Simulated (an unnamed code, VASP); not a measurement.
# Cross-check of AsP between VASP and the unnamed code

Aim: how closely do two programs agree when they are given the same cell, functional and k mesh? The cell is taken from a series of runs on this material, whose earlier steps may have relaxed, scaled, displaced or heated it; both programs get it as it stands.

Main program and level: unnamed code; plane waves, with VASP 6.6.1 beside it; HSE06.

## Step 1: Set-up

The cell holds 4 atoms: 2 P and 2 As. Its edges and angles: a = 3.429 Å, b = 3.429 Å, c = 34.600 Å, α = 90.0°, β = 90.0°, γ = 120.0°. Vacuum lies along c.

Structure file:

```xyz
4
Lattice="3.4292 0.0000 0.0000 -1.7146 2.9698 0.0000 0.0000 0.0000 34.6000" Properties=species:S:1:pos:R:3
P     0.0000    1.9798   15.7774
P     0.0000    1.9798   20.1452
As    1.7146    0.9899   14.4548
As    1.7146    0.9899   18.8229
```

## Step 2: VASP: single point, HSE06

A single point takes one fixed geometry, so differences don't come from the geometry; what else differs is listed under the comparison.

Lines of VASP's logs that name or quote its potential files are left out.

The run reads the wave functions of an earlier VASP run, which isn't shown here.

File INCAR:

```
SYSTEM = AsP
PREC = Accurate
ENCUT = 400
EDIFF = 1E-06
NELM = 100
ISMEAR = 0
SIGMA = 0.01
LREAL = .FALSE.
ALGO = Normal
LHFCALC = .TRUE.
AEXX = 0.25
GGA = PE
HFSCREEN = 0.208
LASPH = .TRUE.
NBANDS = 16
PRECFOCK = Fast
LORBIT = 11
LWAVE = .FALSE.
LCHARG = .FALSE.
KPAR = 4
NCORE = 2
ISIF = 2
LDIPOL = .TRUE.
IDIPOL = 3
DIPOL = 0.5 0.5 0.5
LVHAR = .TRUE.
```

File POSCAR:

```
AsP
1.0
    3.4291732804      0.0000000000      0.0000000000
   -1.7145866402      2.9697511748      0.0000000000
    0.0000000000      0.0000000000     34.6000000000
P As
2 2
Direct
    0.3333333333      0.6666666667      0.4559943005
    0.3333333333      0.6666666667      0.5822301036
    0.6666666667      0.3333333333      0.4177698964
    0.6666666667      0.3333333333      0.5440144437
```

File KPOINTS:

```
Automatic mesh
0
Gamma
6 6 1
0 0 0
```

Potentials, in the order of the species: P and As (PBE family, release 64).

Launch:

```bash
$ mpirun -np 8 vasp_std
```

Numbers of over 12 decimals in the logs are rounded to 6 here.

Output:

```text
[banner, memory and clock lines left out]
running    8 mpi-ranks, on    1 nodes
 distrk:  each k-point on    2 cores,    4 groups
 distr:  one band on    2 cores,    1 groups

 POSCAR found type information on POSCAR P As
 POSCAR found :  2 types and       4 ions
 LDA part: xc-table for (Slater+PW92), standard interpolation
 found WAVECAR, reading the header
 POSCAR, INCAR and KPOINTS ok, starting setup
 FFT: planning ... GRIDC
 FFT: planning ... GRID_SOFT
 FFT: planning ... GRID
 reading WAVECAR
 the WAVECAR file was read successfully
 initial charge from wavefunction
 entering main loop
       N       E                     dE             d eps       ncg     rms          rms(c)
DAV:   1    -0.237897440973E+02   -0.23790E+02   -0.91658E-01   280   0.651E+00    0.298E+00
DAV:   2    -0.237964701703E+02   -0.67261E-02   -0.46295E-02   288   0.112E+00    0.197E+00
DAV:   3    -0.237939945862E+02    0.24756E-02   -0.45173E-03   288   0.384E-01    0.116E+00
DAV:   4    -0.237931865395E+02    0.80805E-03   -0.96130E-04   304   0.179E-01    0.666E-01
DAV:   5    -0.237928443033E+02    0.34224E-03   -0.24428E-04   304   0.930E-02    0.375E-01
DAV:   6    -0.237927225516E+02    0.12175E-03   -0.10334E-04   296   0.594E-02    0.206E-01
DAV:   7    -0.237926682695E+02    0.54282E-04   -0.30934E-05   296   0.356E-02    0.115E-01
DAV:   8    -0.237926407133E+02    0.27556E-04   -0.16403E-05   280   0.265E-02    0.646E-02
DAV:   9    -0.237926270173E+02    0.13696E-04   -0.92980E-06   296   0.199E-02    0.359E-02
DAV:  10    -0.237926197597E+02    0.72575E-05   -0.51504E-06   264   0.153E-02    0.206E-02
DAV:  11    -0.237926163764E+02    0.33834E-05   -0.34475E-06   256   0.126E-02    0.121E-02
DAV:  12    -0.237926160357E+02    0.34071E-06   -0.25834E-06   256   0.107E-02
   1 F= -.23792616E+02 E0= -.23792616E+02  d E =-.407500E-38
```

Parts of OUTCAR (step 2):

```text
ion  position               nearest neighbor table
   1  0.333  0.667  0.456-   3 2.38   3 2.38   3 2.38
   2  0.333  0.667  0.582-   4 2.38   4 2.38   4 2.38
   3  0.667  0.333  0.418-   1 2.38   1 2.38   1 2.38
   4  0.667  0.333  0.544-   2 2.38   2 2.38   2 2.38

  LATTYP: Found a hexagonal cell.
 ALAT       =     3.4291732804
 C/A-ratio  =    10.0898954852

 Subroutine GETGRP returns: Found  6 space group operations
 (whereof  6 operations were pure point group operations)

The static configuration has the point symmetry C_3v.

 Found      7 irreducible k-points:

   k-points           NKPTS =      7   k-points in BZ     NKDIM =     36   number of bands    NBANDS=     16

   dimension x,y,z NGX =    24 NGY =   24 NGZ =  240
   dimension x,y,z NGXF=    48 NGYF=   48 NGZF=  480

   ENCUT  =  400.0 eV  29.40 Ry    5.42 a.u.   5.59  5.59 56.42*2*pi/ulx,y,z

   NELECT =      20.0000    total number of electrons

 k-points in reciprocal lattice and weights: Automatic mesh
   0.00000000  0.00000000  0.00000000       0.028
   0.16666667  0.00000000  0.00000000       0.167
   0.33333333 -0.00000000  0.00000000       0.167
   0.50000000  0.00000000  0.00000000       0.083
   0.16666667  0.16666667  0.00000000       0.167
   0.33333333  0.16666667  0.00000000       0.333
   0.33333333  0.33333333  0.00000000       0.056

  exchange ACFDT corr.  =         0.00000000  see jH, gK, PRB 81, 115126

 dipolmoment           0.000000      0.000000      0.060048 electrons x Angstroem

 average (electrostatic) potential at core
       1 -88.2706       2 -87.8484       3 -54.0847       4 -53.7105

 E-fermi :  -3.0405

 k-point     1 :       0.0000    0.0000    0.0000
  band No.  band energies     occupation
    ...
      6      -3.9842      2.00000
      7      -3.9842      2.00000
      8      -3.5702      2.00000
      9      -3.5702      2.00000
     10      -3.1567      2.00000
     11      -0.2048      0.00000
     12       0.4073      0.00000
     13       0.6567      0.00000
     14       0.6567      0.00000
     15       1.0588      0.00000
    ...

 k-point     2 :       0.1667    0.0000    0.0000
  band No.  band energies     occupation
    ...
      6      -6.1701      2.00000
      7      -4.8403      2.00000
      8      -4.7741      2.00000
      9      -4.3566      2.00000
     10      -3.1307      2.00000
     11      -0.5916      0.00000
     12      -0.0708      0.00000
     13       1.4521      0.00000
     14       1.7475      0.00000
     15       1.9091      0.00000
    ...

 k-point     3 :       0.3333   -0.0000    0.0000
  band No.  band energies     occupation
    ...
      6      -7.6358      2.00000
      7      -5.8231      2.00000
      8      -5.4028      2.00000
      9      -4.6713      2.00000
     10      -4.2439      2.00000
     11      -1.6759      0.00000
     12      -0.7296      0.00000
     13       0.7789      0.00000
     14       1.6716      0.00000
     15       1.7821      0.00000
    ...

  Total       -0.2990739     -0.2990739     -0.7106830      0.0000000      0.0000000      0.0000000
  in kB       -1.3598893     -1.3598893     -3.2314760      0.0000000      0.0000000      0.0000000
  external PRESSURE =      -1.9837516 kB  Pullay stress =       0.0000000 kB

  energy-cutoff  :      400.00
  volume of cell :      352.36
      direct lattice vectors                 reciprocal lattice vectors
     3.429173280  0.000000000  0.000000000     0.291615476  0.168364274  0.000000000
    -1.714586640  2.969751175  0.000000000     0.000000000  0.336728548  0.000000000
     0.000000000  0.000000000 34.600000000     0.000000000  0.000000000  0.028901734

 POSITION                                       TOTAL-FORCE (eV/Angst)
 -----------------------------------------------------------------------------------
     -0.00000      1.97983     15.77740        -0.000000     -0.000000     -0.608332
     -0.00000      1.97983     20.14516         0.000000      0.000000     -0.455699
      1.71459      0.98992     14.45484         0.000000     -0.000000      0.443369
      1.71459      0.98992     18.82290         0.000000     -0.000000      0.620662
 -----------------------------------------------------------------------------------
    total drift:                                0.000000     -0.000001     -0.002196

  FREE ENERGIE OF THE ION-ELECTRON SYSTEM (eV)
  ---------------------------------------------------
  free  energy   TOTEN  =       -23.7926160357 eV

  energy  without entropy=      -23.7926160357  energy(sigma->0) =      -23.79261604

 vacuum level on the upper side and lower side of the slab         2.968         1.901

 total charge
# of ion       s       p       d       tot
------------------------------------------
    1        1.107   1.333   0.000   2.440
    2        1.106   1.334   0.000   2.440
    3        1.302   1.421   0.060   2.783
    4        1.303   1.418   0.062   2.783
--------------------------------------------------
tot          4.817   5.506   0.122  10.446

[... 3 further parts left out ...]
```

The k-mesh is coarse for exact exchange; levels may shift by about 0.1 eV on a finer one.

## Step 3: unnamed code: single point, HSE06

The unnamed code runs on its PAW soft_1 files.

The same cell, functional and mesh now go to the unnamed code, which takes its cutoff from its data sets.

File input.yaml:

```yaml
crystal:
  lattice:
    - [3.4291732804, 0.0, 0.0]
    - [-1.7145866402, 2.9697511748, 0.0]
    - [0.0, 0.0, 34.6]
  atoms:
    - { symbol: P, position: [0.3333333333, 0.6666666667, 0.4559943005] }
    - { symbol: As, position: [0.6666666667, 0.3333333333, 0.4177698964] }
    - { symbol: P, position: [0.3333333333, 0.6666666667, 0.5822301036] }
    - { symbol: As, position: [0.6666666667, 0.3333333333, 0.5440144437] }
  periodic: [true, true, false]
kpoints:
  mp_grid: { grid: [6, 6, 1] }
  band_path:
    path:
      - [0.0, 0.0, 0.0]
      - [0.5, 0.0, 0.0]
      - [0.3333333333, 0.3333333333, 0.0]
      - [0.0666666667, 0.0666666667, 0.0]
      - [0.35, 0.0, 0.0]
      - [0.25, 0.0, 0.0]
    npoints: 1
hamiltonian:
  xc: hse06
  pseudopotentials: { kind: paw, paw: { folder: soft_1 } }
scf:
  occupations: { method: fixed }
  n_extra_bands: 5
output:
  eigenvalues: true
  write_density: true
  write_potential: true
  elf: true
  volumetric_format: npy
```

Launch:

```bash
$ dft run input.yaml --threads 4 --pin off --max-ram 17510MiB --backend cpu --events-out ev --progress --plain --runs-dir out
```

Output:

```text
scf.n_extra_bands = 5 over 20 filled bands (N_el = 40.0): the run solves 25 bands
Engine: dft, aarch64-unknown-linux-gnu
Pseudopotentials: kind: paw
Pseudopotential: P, paw, valence charge 5, recommended cutoff 420 eV (normal), soft_1/P.paw
Pseudopotential: As, paw, valence charge 15, recommended cutoff 420 eV (normal), soft_1/As.paw
Functional definition: HSE06
  parameter a = 0.25
  parameter omega = 0.11/bohr
  exchange = pbe_x - a*pbe_x_sr(omega) + a*exact_x_sr(omega)
  correlation = pbe_c
davidson cushion auto → on  (no smearing: the cushion is to keep the highest requested band from converging to the state above it; pin scf.eigensolver.cushion to override)
Crystal: 4 atoms, lattice volume = 352.359 Å³
Basis set: ecut = 420 eV, 6859 PW (Γ)
Bands: 25, of which v1, the nominal top of the filled ones, is band 20 counted from 1 (19 counted from 0)
Symmetry: 6 space group operations
Space group: P3m1 (ITA 156), of the structure as read, at distance tolerance 7.1e-5 Å
k-points: 7 of 36 (time reversal used)
Non-local potential: P, projectors of the file, l = 0: 2, l = 1: 2, l = 2: 1
Non-local potential: As, projectors of the file, l = 0: 2, l = 1: 2, l = 2: 3, l = 3: 1
PAW form: soft (Blöchl's): semilocal exchange-correlation on the pseudo side does not see the compensation charge
PAW frozen core: P, regenerated for the run's functional, and the local potential with it (the file was generated under x = pbe(κ = 0.804, μ = 0.219515), c = pbe(β = 0.066725))
PAW frozen core: As, regenerated for the run's functional, and the local potential with it (the file was generated under x = pbe(κ = 0.804, μ = 0.219515), c = pbe(β = 0.066725))
PAW one-centre angular grid: P, 110 points (default); XC on 64 Gauss nodes
PAW one-centre angular grid: As, 590 points (default); XC on 64 Gauss nodes
Initial density: superposition of atomic densities (neutral atoms: chi_scale 0, normalization atom)
Initial wavefunctions: pseudopotential atomic-orbital guess
Functional: x = pbe(κ = 0.804, μ = 0.219515), c = pbe(β = 0.066725), warm-up for x = pbe(κ = 0.804, μ = 0.219515) + 0.25 (exact − pbe) at short range (hse, ω = 0.207870 Å⁻¹), c = pbe(β = 0.066725); HSE06 as pw.x's `hse` composes it (authors' and Libxc's form: `xc: wpbeh`)
iter 1 solved again at ethr=3.10e-3 eV; its pass at ethr=1.00e-1 eV (dr2=1.24e0 eV) is discarded
SCF iter   1: F=—  HF=-11223.504754 eV  |F-HF|=—  |Δ(HF+E_count)|=         —  Δρ=1.65e-2  dr2=1.21e0  ethr=3.10e-3  ⟨swp⟩=4.4  Hψ=1051  notcnv=0
preconditioner: auto → none  [insulator: Δε(μ)=0.969 eV  Ē_g=8.908 eV  n_scr=20 (ndim 8)  ℏωp=8.8 eV  f_vac=0.714]
SCF iter   2: F=—  HF=-11224.233140 eV  |F-HF|=—  |Δ(HF+E_count)|=   7.28e-1  Δρ=1.46e-2  dr2=2.10e1  ethr=3.01e-3  ⟨swp⟩=6.6  Hψ=527  notcnv=0  defer=9  recentre
SCF iter   3: F=—  HF=-11223.509333 eV  |F-HF|=—  |Δ(HF+E_count)|=   7.24e-1  Δρ=1.33e-2  dr2=1.47e0  ethr=3.01e-3  ⟨swp⟩=4.7  Hψ=481  notcnv=0  defer=5
SCF iter   4: F=—  HF=-11223.390796 eV  |F-HF|=—  |Δ(HF+E_count)|=   1.19e-1  Δρ=9.82e-3  dr2=4.69e-1  ethr=3.01e-3  ⟨swp⟩=2.1  Hψ=386  notcnv=0
SCF iter   5: F=—  HF=-11223.333160 eV  |F-HF|=—  |Δ(HF+E_count)|=   5.76e-2  Δρ=2.71e-3  dr2=5.14e-2  ethr=1.17e-3  ⟨swp⟩=3.1  Hψ=397  notcnv=0  defer=2
SCF iter   6: F=—  HF=-11223.329931 eV  |F-HF|=—  |Δ(HF+E_count)|=   3.23e-3  Δρ=7.57e-4  dr2=6.42e-3  ethr=1.28e-4  ⟨swp⟩=3.4  Hψ=436  notcnv=0
SCF iter   7: F=—  HF=-11223.329464 eV  |F-HF|=—  |Δ(HF+E_count)|=   4.67e-4  Δρ=2.90e-4  dr2=2.35e-3  ethr=1.60e-5  ⟨swp⟩=3.4  Hψ=434  notcnv=0
SCF iter   8: F=—  HF=-11223.329396 eV  |F-HF|=—  |Δ(HF+E_count)|=   6.82e-5  Δρ=1.94e-4  dr2=1.34e-3  ethr=5.86e-6  ⟨swp⟩=3.3  Hψ=398  notcnv=0
SCF iter   9: F=—  HF=-11223.329296 eV  |F-HF|=—  |Δ(HF+E_count)|=   1.00e-4  Δρ=1.28e-4  dr2=3.82e-4  ethr=3.35e-6  ⟨swp⟩=3.7  Hψ=426  notcnv=0
[...]
SCF 1 stopped early in 10 iterations: F = -11223.329273 eV  dr2 = 7.94e-6
  greatest PAW one-centre occupation: 0.999 electrons in one spin orbital (limit 2), on the As atom at site 3 (counted from 0), in its partial waves of l = 2
Initial density: handed on by an earlier stage of this run
Initial wavefunctions: those handed on with the density
Functional: x = pbe(κ = 0.804, μ = 0.219515) + 0.25 (exact − pbe) at short range (hse, ω = 0.207870 Å⁻¹), c = pbe(β = 0.066725); HSE06 as pw.x's `hse` composes it (authors' and Libxc's form: `xc: wpbeh`)
Exchange kernel: α = 0.2500, screened, ω = 0.2079 Å⁻¹, Wigner–Seitz truncation, v(0) = 1045.8195 eV·Å³, q-mesh 6×6×1, nearest image of the exchange supercell L = 20.58 Å, pair-density grid 15×15×135, without the augmentation charges, whose exchange is taken in its separable form by FFT convolution over the k-point mesh (sized by the pseudopotential files, 20×20×240 at the most), smooth part of the exact exchange by density-matrix convolution
Frozen-core exchange: fock
[...]
preconditioner: auto → none  [insulator: Δε(μ)=1.411 eV  Ē_g=10.147 eV  n_scr=20 (ndim 8)  ℏωp=8.8 eV  f_vac=0.719]
[...]
SCF iter   6: F=—  HF=-11226.448745 eV  |F-HF|=—  |Δ(HF+E_count)|=   6.86e-4  Δρ=1.67e-4  dr2=3.17e-4  ethr=1.99e-7  ⟨swp⟩=5.0  Hψ=703  notcnv=0
SCF iter   7: F=—  HF=-11226.448687 eV  |F-HF|=—  |Δ(HF+E_count)|=   5.86e-5  Δρ=3.40e-5  dr2=4.67e-5  ethr=1.99e-7  ⟨swp⟩=3.0  Hψ=443  notcnv=0
SCF iter   8: F=—  HF=-11226.448944 eV  |F-HF|=—  |Δ(HF+E_count)|=   2.57e-4  Δρ=6.41e-5  dr2=3.12e-5  ethr=2.95e-8  ⟨swp⟩=5.4  Hψ=614  notcnv=0
SCF iter   9: F=-11226.448936 eV  HF=-11226.448937 eV  |F-HF|=1.39e-6  |Δ(HF+E_count)|=   6.44e-6  Δρ=8.68e-6  dr2=2.67e-6  ethr=2.95e-8  ⟨swp⟩=3.7  Hψ=460  notcnv=0
SCF 2 stopped early in 9 iterations: F = -11226.448936 eV  dr2 = 2.67e-6
hybrid outer 1: dexx = +1.401e-2 eV, tail = 9.40e-5 eV
Exchange kernel: α = 0.2500, screened, ω = 0.2079 Å⁻¹, Wigner–Seitz truncation, v(0) = 1045.8195 eV·Å³, q-mesh 6×6×1, nearest image of the exchange supercell L = 20.58 Å, pair-density grid 15×15×135, without the augmentation charges, whose exchange is taken in its separable form by FFT convolution over the k-point mesh (sized by the pseudopotential files, 20×20×240 at the most), smooth part of the exact exchange by density-matrix convolution
Frozen-core exchange: fock
SCF iter   1: F=—  HF=-11226.449405 eV  |F-HF|=—  |Δ(HF+E_count)|=         —  Δρ=2.42e-5  dr2=2.67e-6  ethr=1.18e-6  ⟨swp⟩=3.0  Hψ=392  notcnv=0
preconditioner: auto → none  [insulator: Δε(μ)=1.440 eV  Ē_g=10.167 eV  n_scr=20 (ndim 8)  ℏωp=8.8 eV  f_vac=0.719]
iter 2 solved again at ethr=5.95e-10 eV; its pass at ethr=6.31e-9 eV (dr2=2.38e-7 eV) is discarded
SCF iter   2: F=—  HF=-11226.449407 eV  |F-HF|=—  |Δ(HF+E_count)|=   2.22e-6  Δρ=1.04e-5  dr2=3.84e-7  ethr=5.95e-10  ⟨swp⟩=2.9  Hψ=1091  notcnv=0  defer=1
SCF iter   3: F=—  HF=-11226.449407 eV  |F-HF|=—  |Δ(HF+E_count)|=   9.25e-8  Δρ=4.22e-6  dr2=1.62e-7  ethr=5.95e-10  ⟨swp⟩=3.1  Hψ=491  notcnv=0  defer=1
SCF iter   4: F=—  HF=-11226.449408 eV  |F-HF|=—  |Δ(HF+E_count)|=   9.01e-7  Δρ=3.37e-6  dr2=1.26e-7  ethr=8.39e-11  ⟨swp⟩=6.6  Hψ=746  notcnv=0  defer=2
SCF iter   5: F=-11226.449408 eV  HF=-11226.449408 eV  |F-HF|=1.15e-8  |Δ(HF+E_count)|=   1.91e-8  Δρ=8.91e-7  dr2=1.44e-8  ethr=8.39e-11  ⟨swp⟩=4.1  Hψ=495  notcnv=0
SCF 3 converged in 5 iterations: F = -11226.449408 eV  dr2 = 1.44e-8
hybrid outer 2: dexx = +1.193e-6 eV, tail = 6.78e-8 eV, Δε = 2.62e-3 eV (about 1.21e-4 eV left of the loop's levels)
NSCF: frozen V_eff on 6 k-points
WARN: The output density's exchange-correlation potential varies sharply where the density is thin. Do not read a vacuum level from v_tot or v_xc, or from such a field of the output density. On a cell that repeats whose density bears no net charge and no dipole along the vacuum's axis use v_es (v_loc + v_h of the components); under efield.dipole_correction with no amplitude use v_es + v_field, which holds any externa [...]
hybrid SCF converged: 2 outer / 14 inner (+10 warm-up), last move |dexx| = 1.19e-6 eV, tail = 6.78e-8 eV
Stability not checked: this state was not tested for a lower state beside it, because the functional holds exact exchange (a hybrid, or Hartree-Fock), whose exchange loop this test does not read (fock_operator; see scf.lower_state_search)
Free energy (F): -11226.449408 eV
Frozen-core exchange: fock
Harris-Foulkes:  -11226.449408 eV  (|F-HF|=1.15e-8)
Internal energy: -11226.449408 eV  (E = F + TS)
E sigma→0 (E₀):  -11226.449408 eV
Fermi energy:    -5.581057 eV
--- Per-component energies (eV) ---
  E_band       = -1134.948860
  E_kinetic    = 325.992320
  E_local      = -90000.015124  (includes V_loc(G=0)·N_el)
  E_nonlocal   = -724.531594
  E_hartree    = 44932.563149
  E_xc         = -230.426852
  E_vxc        = -215.459911  (∫ρ·V_xc dr)
  E_exx        = -137.911966  (= α·E_x^exact, valence–valence)
  E_paw        = -5058.618171  (= ΣΔE_a)
  E_vpaw       = -110.243170  (= ΣTr[D̂ρ^β])
  E_aug_tail   = -0.000012  (compensation charges beyond the density's cutoff)
  E_ewald      = 39668.170618
  E_core_change = -1.671777  (= ΣΔE_core)
  E_smearing   = -0.000000  (= −TS)
  E_closure    = 0.000000  (closes the sum)
  Σ components = -11226.449408   (vs F -11226.449408, Δ=-5.46e-12)
--- Band table (eV; the first three rows and the last of 7) ---
  k-point 0: bands = [... 16 lower, -6.4336, -6.0181, -6.0181, -5.6100, -2.6623, -2.0418, -1.7920, -1.7920, ... 1 higher]
  k-point 1: bands = [... 16 lower, -7.2983, -7.2256, -6.8066, -5.5811, -3.0464, -2.5238, -0.9960, -0.7439, ... 1 higher]
  k-point 2: bands = [... 16 lower, -8.2771, -7.8554, -7.1247, -6.6956, -4.1356, -3.1863, -1.6814, -0.7843, ... 1 higher]
  k-point 6: bands = [... 16 lower, -8.9036, -8.8826, -7.9407, -7.8928, -4.1406, -2.9126, -1.0959, -0.8915, ... 1 higher]
  the weakly bound empty levels are not read free of the cell's end (exact_exchange)
```

The job ended after 1.8 min (4 threads of Arm Neoverse V1, shared host; peak memory 4.6 GiB).

## Step 4: Side by side

Known differences besides the potentials themselves: exact exchange at q = 0 is treated differently, which shows on coarse meshes; VASP keeps PBE cores, the unnamed code makes them for the functional; fixed occupations in the unnamed code, narrow Gaussian smearing in VASP; the unnamed code cuts the interaction across the vacuum, VASP repeats the sheet with a dipole correction (LDIPOL); the data sets hold 40 valence electrons in the unnamed code (on its PAW soft_1 files) and 20 in VASP; the cutoff is 420 eV in the unnamed code and 400 eV in VASP; VASP takes a coarser grid for exact exchange (PRECFOCK = Fast). Total energies have different zeros and are not compared.

Compared:

| quantity | unnamed code | VASP | difference |
| --- | --- | --- | --- |
| gap on the k mesh (eV) | 1.440 | 1.455 | -0.014 |

A gap on the mesh is an upper bound, since the band edges may lie between its points. Where the cell holds vacuum, a pressure given here is an average over it and none of the material.

## Step 5: Summary of results

| Property | Result |
| --- | --- |
| difference in gap on the k mesh (single point, HSE06) | -0.014 eV |

**Reading.** The difference in gap on the k mesh is -0.014 eV (single point, HSE06), within the 0.08 eV picked in this series as the mark of a large difference. The data sets hold unlike numbers of valence electrons (40 in the unnamed code and 20 in VASP), so part of the differences may come from the potentials. How closely two codes agree says nothing of how well the functional describes the real material.

[Lines on the potential files, build, host, timing and source positions are cut from VASP's logs without a mark.]

[Logs are printed without paths, hosts, clocks, repeated set-up lines and the standing remarks that a program may print on its own settings, such as how far it seeks lower states.]

[Hosts, paths, dates, database ids (printed as entryN), source tags and the programs' standing remarks are cut or masked in the printed files.]

[VASP runs that did not converge can be left out without a line of their own.]
